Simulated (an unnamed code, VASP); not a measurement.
# Cross-check of C between VASP and the unnamed code

Wanted: the spread between two codes on one cell, functional and k mesh. Of the first pair: The structure shown is the end of the unnamed-code relaxation below.

Calculated with the unnamed code; plane waves, with VASP 6.6.1 beside it; PBEsol with D3(BJ).

## 1. Starting point

The cell holds 16 atoms: 16 C. Its edges and angles: a = 2.458 Å, b = 2.458 Å, c = 70.700 Å, α = 90.0°, β = 90.0°, γ = 120.0°. Vacuum lies along c.

## 2. The unnamed code: relaxation, PBEsol with D3(BJ)

The unnamed code runs on its PAW soft_1 files.

This run makes the geometry at which the two programs are then compared.

File input.yaml:

```yaml
crystal:
  lattice:
    - [2.4581170349, 0.0, 0.0]
    - [-1.2290585175, 2.1287917977, 0.0]
    - [0.0, 0.0, 70.7000536]
  atoms:
    - { symbol: C, position: [0.0, 0.0, 0.1159188879] }
    - { symbol: C, position: [0.3333333333, 0.6666666667, 0.1159106354] }
    - { symbol: C, position: [0.0, 0.0, 0.1627189331] }
    - { symbol: C, position: [0.6666666667, 0.3333333333, 0.1627200356] }
    - { symbol: C, position: [0.0, 0.0, 0.2092851861] }
    - { symbol: C, position: [0.3333333333, 0.6666666667, 0.2092839244] }
    - { symbol: C, position: [0.0, 0.0, 0.2557431489] }
    - { symbol: C, position: [0.6666666667, 0.3333333333, 0.2557439819] }
    - { symbol: C, position: [0.0, 0.0, 0.3022479415] }
    - { symbol: C, position: [0.3333333333, 0.6666666667, 0.3022471085] }
    - { symbol: C, position: [0.0, 0.0, 0.3487059043] }
    - { symbol: C, position: [0.6666666667, 0.3333333333, 0.348707166] }
    - { symbol: C, position: [0.0, 0.0, 0.3952721573] }
    - { symbol: C, position: [0.3333333333, 0.6666666667, 0.3952710548] }
    - { symbol: C, position: [0.0, 0.0, 0.4420722025] }
    - { symbol: C, position: [0.6666666667, 0.3333333333, 0.442080455] }
  periodic: [true, true, false]
kpoints:
  mp_grid: { grid: [18, 18, 1] }
hamiltonian:
  xc: pbesol
  dispersion: d3bj
  pseudopotentials: { kind: paw, paw: { folder: soft_1 }, xc_functional: pbe }
scf:
  occupations: { method: methfessel_paxton, width: 0.2 }
output:
  forces: true
  stress: true
  eigenvalues: true
relax:
  adjacent_minimum: "off"
  f_tol: 0.001
  max_steps: 60
  cell: { stress_2d_tol: 0.002 }
```

Started as:

```
$ dft run input.yaml --threads 8 --pin off --max-ram 20480MiB --backend cpu --events-out ev --progress --plain --runs-dir out
```

Numbers of over 12 decimals in the logs are rounded to 6 here.

The program printed:

```text
Engine: dft, aarch64-unknown-linux-gnu
Pseudopotentials: kind: paw
Pseudopotential: C, paw, valence charge 4, recommended cutoff 420 eV (normal), soft_1/C.paw
Functional definition: PBEsol
  exchange = pbesol_x
  correlation = pbesol_c
Crystal: 16 atoms, lattice volume = 369.961 Å³
Basis set: ecut = 420 eV, 6975 PW (Γ), exchange–correlation on 36×36×960 points (8 copies of the dense FFT grid, shifted against one another)
Bands: 48, of which v1, the nominal top of the filled ones, is band 32 counted from 1 (31 counted from 0)
Symmetry: 12 space group operations
Space group: P-3m1 (ITA 164), of the structure as read, at distance tolerance 7.2e-5 Å
k-points: 37 of 324
Non-local potential: C, projectors of the file, l = 0: 2, l = 1: 2, l = 2: 1
PAW form: soft (Blöchl's): semilocal exchange-correlation on the pseudo side does not see the compensation charge
PAW frozen core: C, regenerated for the run's functional, and the local potential with it (the file was generated under x = pbe(κ = 0.804, μ = 0.219515), c = pbe(β = 0.066725))
PAW one-centre angular grid: C, 110 points (default); XC on 64 Gauss nodes
Initial density: superposition of atomic densities (neutral atoms: chi_scale 0, normalization atom)
Initial wavefunctions: pseudopotential atomic-orbital guess
Functional: x = pbesol(κ = 0.804, μ = 0.123457), c = pbesol(β = 0.046)
SCF iter   1: F=—  HF=-3957.225976 eV  |F-HF|=—  |Δ(HF+E_count)|=         —  Δρ=7.89e-2  dr2=1.96e1  ethr=3.10e-3  ⟨swp⟩=19.8  Hψ=16167  notcnv=0  defer=37
preconditioner: auto → LDOS  [metal: Δε(μ)=0.051 eV  Ē_g=16.411 eV  σ=0.200 eV  W_gap=0.21  n_scr=44 (ndim 8)  ℏωp=15.4 eV  f_vac=0.616  D(μ)=0.46/eV (n_scr^D=10)  β→1.0]
SCF iter   2: F=—  HF=-3950.226898 eV  |F-HF|=—  |Δ(HF+E_count)|=    7.00e0  S|Δr|=    0.00e0  Δρ=2.91e-2  dr2=3.40e0  ethr=3.10e-3  ⟨swp⟩=9.4  Hψ=7528  notcnv=0  defer=343
SCF iter   3: F=—  HF=-3948.699412 eV  |F-HF|=—  |Δ(HF+E_count)|=    1.53e0  S|Δr|=    0.00e0  Δρ=4.21e-3  dr2=7.43e-2  ethr=3.10e-3  ⟨swp⟩=6.2  Hψ=5075  notcnv=0  defer=339
SCF iter   4: F=—  HF=-3948.677419 eV  |F-HF|=—  |Δ(HF+E_count)|=   2.20e-2  S|Δr|=    0.00e0  Δρ=2.94e-3  dr2=3.42e-2  ethr=1.16e-4  ⟨swp⟩=4.1  Hψ=3951  notcnv=0  defer=329
SCF iter   5: F=—  HF=-3948.669578 eV  |F-HF|=—  |Δ(HF+E_count)|=   7.84e-3  S|Δr|=    0.00e0  Δρ=1.04e-3  dr2=4.50e-3  ethr=5.34e-5  ⟨swp⟩=2.5  Hψ=2823  notcnv=0  defer=320
SCF iter   6: F=—  HF=-3948.668435 eV  |F-HF|=—  |Δ(HF+E_count)|=   1.14e-3  S|Δr|=    0.00e0  Δρ=2.59e-4  dr2=2.26e-4  ethr=7.03e-6  ⟨swp⟩=2.9  Hψ=3161  notcnv=0  defer=320
SCF iter   7: F=—  HF=-3948.668381 eV  |F-HF|=—  |Δ(HF+E_count)|=   5.37e-5  S|Δr|=    0.00e0  Δρ=4.05e-5  dr2=6.99e-6  ethr=3.54e-7  ⟨swp⟩=2.5  Hψ=2912  notcnv=0  defer=320
SCF iter   8: F=—  HF=-3948.668360 eV  |F-HF|=—  |Δ(HF+E_count)|=   2.13e-5  S|Δr|=    0.00e0  Δρ=9.04e-6  dr2=4.50e-7  ethr=1.09e-8  ⟨swp⟩=3.0  Hψ=3594  notcnv=0  defer=320
iter 9 did not close the SCF: its close was put off until two iterations running show no level that it waits for move by more than its bar (scf_convergence_deferred on its scf_iter line)
SCF iter   9: F=-3948.668360 eV  HF=-3948.668360 eV  |F-HF|=8.33e-8  |Δ(HF+E_count)|=   3.70e-7  S|Δr|=    0.00e0  Δρ=2.67e-6  dr2=3.90e-8  ethr=1.56e-10  ⟨swp⟩=71.4  Hψ=26405  notcnv=0
[...]
SCF iter  13: F=-3948.668361 eV  HF=-3948.668361 eV  |F-HF|=4.55e-13  |Δ(HF+E_count)|=  1.52e-10  S|Δr|=    0.00e0  Δρ=1.20e-8  dr2=7.89e-13  ethr=1.00e-12  ⟨swp⟩=7.7  Hψ=5102  notcnv=0
SCF 1 converged in 13 iterations: F = -3948.668361 eV  dr2 = 7.89e-13
  greatest PAW one-centre occupation: 0.673 electrons in one spin orbital (limit 2), on the C atom at site 8 (counted from 0), in its partial waves of l = 0
[...]
preconditioner: auto → LDOS  [metal: Δε(μ)=0.016 eV  Ē_g=15.417 eV  σ=0.200 eV  W_gap=0.07  n_scr=44 (ndim 8)  ℏωp=15.4 eV  f_vac=0.622  D(μ)=0.46/eV (n_scr^D=10)  β→1.0]
SCF iter   2: F=—  HF=-3948.668361 eV  |F-HF|=—  |Δ(HF+E_count)|=   2.05e-5  S|Δr|=    0.00e0  Δρ=1.46e-6  dr2=6.20e-9  ethr=4.33e-12  ⟨swp⟩=6.0  Hψ=6669  notcnv=0  defer=1
SCF iter   3: F=—  HF=-3948.668361 eV  |F-HF|=—  |Δ(HF+E_count)|=   1.21e-9  S|Δr|=    0.00e0  Δρ=7.73e-7  dr2=8.18e-10  ethr=4.33e-12  ⟨swp⟩=2.5  Hψ=3053  notcnv=0  defer=1
SCF iter   4: F=—  HF=-3948.668361 eV  |F-HF|=—  |Δ(HF+E_count)|=  1.07e-10  S|Δr|=    0.00e0  Δρ=5.65e-7  dr2=5.33e-10  ethr=1.28e-12  ⟨swp⟩=1.9  Hψ=2294  notcnv=0  defer=1
SCF iter   5: F=—  HF=-3948.668361 eV  |F-HF|=—  |Δ(HF+E_count)|=  2.28e-10  S|Δr|=    0.00e0  Δρ=3.76e-7  dr2=2.36e-10  ethr=8.33e-13 (applied; sched 1.00e-12)  ⟨swp⟩=1.6  Hψ=1889  notcnv=0  defer=1
SCF iter   6: F=—  HF=-3948.668361 eV  |F-HF|=—  |Δ(HF+E_count)|=  2.10e-10  S|Δr|=    0.00e0  Δρ=2.42e-7  dr2=9.35e-11  ethr=3.69e-13 (applied; sched 1.00e-12)  ⟨swp⟩=2.2  Hψ=2763  notcnv=0  defer=4
SCF iter   7: F=—  HF=-3948.668361 eV  |F-HF|=—  |Δ(HF+E_count)|=  9.09e-13  S|Δr|=    0.00e0  Δρ=2.11e-7  dr2=7.28e-11  ethr=1.46e-13 (applied; sched 1.00e-12)  ⟨swp⟩=1.7  Hψ=2074  notcnv=0  defer=11
SCF iter   8: F=—  HF=-3948.668361 eV  |F-HF|=—  |Δ(HF+E_count)|=  3.77e-11  S|Δr|=    0.00e0  Δρ=1.02e-7  dr2=1.67e-11  ethr=1.14e-13 (applied; sched 1.00e-12)  ⟨swp⟩=2.2  Hψ=2805  notcnv=0  defer=12
SCF iter   9: F=—  HF=-3948.668361 eV  |F-HF|=—  |Δ(HF+E_count)|=  5.91e-12  S|Δr|=    0.00e0  Δρ=3.19e-8  dr2=1.56e-12  ethr=2.61e-14 (applied; sched 1.00e-12)  ⟨swp⟩=3.5  Hψ=3458  notcnv=0  defer=31
SCF iter  10: F=-3948.668361 eV  HF=-3948.668361 eV  |F-HF|=1.16e-10  |Δ(HF+E_count)|=  5.55e-11  S|Δr|=    0.00e0  Δρ=7.39e-10  dr2=2.36e-15  ethr=1.00e-12  ⟨swp⟩=46.8  Hψ=16299  notcnv=0
SCF 2 converged in 10 iterations: F = -3948.668361 eV  dr2 = 2.36e-15
relax step   2: F+E_penalty+E_count = -3948.66836052 eV  Δ(F+E_penalty+E_count) = +6.685e-11 eV  max|allowed force component| = 4.629e-4 eV/Å  Δτ_max = 0.0000 Å  P = +0.000 N/m  Ω = 369.961 Å³  fix = [c, alpha, beta]  reactions: c +0.000 N/m  stress off target by 3.42e-4 N/m on what of the cell is left free  SCF on the basis re-selected at this cell (its energy is not comparable with the rows above)  (10 SCF iters)
basis re-selected at this cell: Δ(F+E_penalty+E_count) = +6.685e-11 eV, ΔP = +0.000 N/m vs the last step (what re-selecting the basis moved, of the pressure what is left beyond the Pulay correction that the steps carried, after the strain that the cell walked since its last selection, with what the two solves' SCF thresholds leave and, on support functions, any second-order correction that the steps lacked; it is no  [...]
SCF converged after 10 iterations
Stability not checked: this state was not tested for a lower state beside it, because cold or Methfessel-Paxton smearing, or corrected tetrahedra, fill the levels in a way that the test cannot read (fill_not_monotonic; see scf.lower_state_search)
Free energy (F): -3948.668361 eV
Harris-Foulkes:  -3948.668361 eV  (|F-HF|=1.16e-10)
Internal energy: -3948.665745 eV  (E = F + TS)
E sigma→0 (E₀):  -3948.667707 eV
Entropy (-TS):   -0.002615 eV (-0.163 meV/atom)
Fermi energy:    -4.347338 eV
Step filling:    the computed levels leave a gap of 0.0155 eV = 0.1 smearing widths at the electron count; against every level under it full and every level over it empty, smearing changes F+E_penalty+E_count by -2.034 meV and its σ→0 estimate by -1.380 meV
--- Per-component energies (eV) ---
  E_band       = -862.404892
  E_kinetic    = 1416.339123
  E_local      = -636523.756845  (includes V_loc(G=0)·N_el)
  E_nonlocal   = 376.986434
  E_hartree    = 317458.725691
  E_xc         = -745.622561
  E_vxc        = -921.854427  (∫ρ·V_xc dr)
  E_paw        = -1539.576845  (= ΣΔE_a)
  E_vpaw       = -127.570782  (= ΣTr[D̂ρ^β])
  E_aug_tail   = 0.000239  (compensation charges beyond the density's cutoff)
  E_ewald      = 315609.552114
  E_disp       = -1.650704  (pairwise vdW)
  E_core_change = 0.337608  (= ΣΔE_core)
  E_smearing   = -0.002615  (= −TS)
  E_closure    = -0.000000  (closes the sum)
  Σ components = -3948.668361   (vs F -3948.668361, Δ=0.00e0)
--- Forces (eV/Å), atoms counted from 1 ---
  atom   1  C      0.00000000     0.00000000    -0.00046255
  atom   2  C      0.00000000    -0.00000000     0.00046291
  atom   3  C      0.00000000    -0.00000000     0.00011582
  atom   4  C     -0.00000000     0.00000000    -0.00011617
  atom   5  C     -0.00000000     0.00000000    -0.00003217
  atom   6  C      0.00000000    -0.00000000     0.00002859
  atom   7  C      0.00000000    -0.00000000    -0.00004126
  atom   8  C      0.00000000     0.00000000     0.00004529
  atom   9  C      0.00000000     0.00000000     0.00004126
  atom  10  C     -0.00000000    -0.00000000    -0.00004529
  atom  11  C      0.00000000    -0.00000000     0.00003217
  atom  12  C     -0.00000000     0.00000000    -0.00002859
  atom  13  C     -0.00000000     0.00000000    -0.00011582
  atom  14  C     -0.00000000    -0.00000000     0.00011617
  atom  15  C     -0.00000000    -0.00000000     0.00046255
  atom  16  C     -0.00000000     0.00000000    -0.00046291
  max |Σ_I F_I| component: 4.81e-16 eV/Å
--- 2D stress c σ (N/m, compression-positive) ---
        0.000342      -0.000000       0.000000
       -0.000000       0.000342       0.000000
        0.000000       0.000000       0.000000
  P = ½ c Tr σ = 0.0003 N/m
--- Band table (eV; the first three rows and the last of 37) ---
  k-point 0: bands = [... 28 lower, -7.2903, -7.2903, -7.2857, -7.2857, -0.6740 (-0.6746°), -0.6645 (-0.6652°), 0.0794, 0.3774, ... 12 higher]
  k-point 1: bands = [... 28 lower, -7.4596, -7.4538, -7.4478, -7.4423, -0.5759 (-0.5766°), -0.5662 (-0.5669°), 0.1693, 0.4752, ... 12 higher]
  k-point 2: bands = [... 28 lower, -7.8831, -7.8754, -7.8678, -7.8609, -0.2818 (-0.2824°), -0.2712 (-0.2719°), 0.4394, 0.7678, ... 12 higher]
  k-point 36: bands = [... 28 lower, -4.3663, -4.3663, -4.3546, -4.3546, -4.3391, -4.3391, -4.3288, -4.3288, ... 12 higher]
  ° read free of the cell's end (the report's vacuum.weakly_bound_levels)
--- Relaxed structure (1 steps of the walk, 1 accepted, 1 SCFs on fresh bases) ---
  F+E_penalty+E_count = -3948.66836052 eV   max|allowed force component| = 4.629e-4 eV/Å   (the final SCF, on the basis selected at the relaxed cell)
  cell:  # Å, volume = 369.9606 Å³
    - [2.458117, 2.8867474442958697e-11, 0.0]
    - [-1.229059, 2.128792, 0.0]
    - [0.0, 0.0, 70.7000536]
  atoms:
    - { symbol: C, position: [0.0, 0.0, 0.115919] }
    - { symbol: C, position: [0.333333, 0.666667, 0.115911] }
    - { symbol: C, position: [0.0, 0.0, 0.1627189331] }
    - { symbol: C, position: [0.666667, 0.333333, 0.1627200356] }
    - { symbol: C, position: [0.0, 0.0, 0.2092851861] }
    - { symbol: C, position: [0.333333, 0.666667, 0.2092839244] }
    - { symbol: C, position: [0.0, 0.0, 0.2557431489] }
    - { symbol: C, position: [0.666667, 0.333333, 0.2557439819] }
    - { symbol: C, position: [0.0, 0.0, 0.3022479415] }
    - { symbol: C, position: [0.333333, 0.666667, 0.3022471085] }
    - { symbol: C, position: [0.0, 0.0, 0.348706] }
    - { symbol: C, position: [0.666667, 0.333333, 0.348707166] }
    - { symbol: C, position: [0.0, 0.0, 0.3952721573] }
    - { symbol: C, position: [0.333333, 0.666667, 0.3952710548] }
    - { symbol: C, position: [0.0, 0.0, 0.4420722025] }
    - { symbol: C, position: [0.666667, 0.333333, 0.442080455] }
```

The job ended after 25 s (8 threads of Arm Neoverse V2, shared host; peak memory 1.5 GiB).

[end of part 1 of 3]

[Lines on the potential files, build, host, timing and source positions are cut from VASP's logs without a mark.]

[Logs are printed without paths, hosts, clocks, repeated set-up lines and the standing remarks that a program may print on its own settings, such as how far it seeks lower states.]

[Hosts, paths, dates, database ids (printed as entryN), source tags and the programs' standing remarks are cut or masked in the printed files.]

[VASP runs that did not converge can be left out without a line of their own.]
